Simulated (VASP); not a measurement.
Computed with PBEsol GGA, VASP's PBE PAW potentials (set 64) (plane waves; VASP).

The input files of a VASP run:

File KPOINTS:
```
K-points
0
Gamma
16 16 16
```

File POSCAR:
```
Mn
1.0
 -1.4219330000   1.4219330000   1.4219330000
  1.4219330000  -1.4219330000   1.4219330000
  1.4219330000   1.4219330000  -1.4219330000
Mn
1
direct
  0.0000000000   0.0000000000   0.0000000000
```

### INCAR
```
SYSTEM = Mn
PREC = Accurate
ENCUT = 400
EDIFF = 1E-6
NELM = 100
ALGO = Normal
LREAL = .FALSE.
LASPH = .TRUE.
ISMEAR = 1
SIGMA = 0.1
GGA = PS
LMAXMIX = 4
ISPIN = 2
MAGMOM = 4.0
LORBIT = 10
LWAVE = .FALSE.
LCHARG = .FALSE.
IBRION = 2
ISIF = 3
NSW = 60
EDIFFG = -0.01
```

POTCAR, in this order: Mn_pv (PBE.64 set). Program: vasp_std.

Energy and stress use the plane-wave basis of the starting cell. The moments were started parallel, and other spin orders were not tried in this run.

Problem. Predict the energy per atom (σ→0), cell moment, volume per atom, band gap (on the k-mesh).

Solution. 
```yaml
energy per atom (σ→0): -926.2 kJ/mol of atoms
cell_moment: 0.00 μB
band gap (on the k-mesh): none (metal, semimetal or under 0.01 eV)
volume_per_atom: 10.34 Å^3/atom
```

### OSZICAR
```
...
   4 F= -.95988352E+01 E0= -.95989452E+01  d E =-.745851E-01  mag=    -0.0005
       N       E                     dE             d eps       ncg     rms          rms(c)
DAV:   1    -0.960014063322E+01   -0.13058E-02   -0.11519E-02  7104   0.221E+00    0.314E-01
DAV:   2    -0.959893440100E+01    0.12062E-02   -0.34527E-03  7064   0.114E+00    0.682E-02
DAV:   3    -0.959888433297E+01    0.50068E-04   -0.11870E-04  7192   0.210E-01    0.287E-02
DAV:   4    -0.959887839055E+01    0.59424E-05   -0.14831E-05  7208   0.473E-02    0.294E-03
DAV:   5    -0.959887822311E+01    0.16744E-06   -0.19611E-07  4112   0.642E-03
   5 F= -.95988782E+01 E0= -.95989893E+01  d E =-.746281E-01  mag=    -0.0007
```

The structure was generated: Mn was put into the bcc type (Im-3m), which need not be its known phase. This run relaxes it. Symmetry was kept, so distortions that lower it aren't found.
